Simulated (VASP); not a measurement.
TaMoN, 6 atoms in the cell. The cell holds a slab with vacuum, 6 atoms: a = 7.569 Å, b = 2.998 Å, c = 15.775 Å, α = 90.00°, β = 90.00°, γ = 89.99°. The cell was built by a generator and needn't be a form met in nature.

```yaml
Program: VASP 6.6.1
Task: single point
Functional: LDA
Potentials_or_basis: VASP PAW LDA potentials, release 64 (Mo_sv, Ta_pv, N)
Cutoff: 520 eV
k_mesh: 2 × 5 × 1
Occupations: fermi-dirac, width 0.1 eV
Spin: no spin polarisation
Dipole_correction: no
Further_INCAR_settings: ALGO = Normal; EDIFF = 1e-06; NBANDS = 39
```

Potentials or basis: VASP PAW LDA potentials, release 64 (Mo_sv, Ta_pv, N).

Run with:

```console
$ cat potpaw_LDA.64/Mo_sv/POTCAR potpaw_LDA.64/Ta_pv/POTCAR potpaw_LDA.64/N/POTCAR > POTCAR
$ mpirun -np 1 vasp_std > vasp.out
```

Hardware: 1 thread of Intel(R) Xeon(R) Platinum 8488C (Sapphire Rapids), on a shared host.

Problem. How long does it take, and how much memory?

Solution. It took 90 s on 1 thread of Intel(R) Xeon(R) Platinum 8488C (Sapphire Rapids), on a shared host, peak memory 0.34 GiB. Counts: scf iterations 26, k points 6.
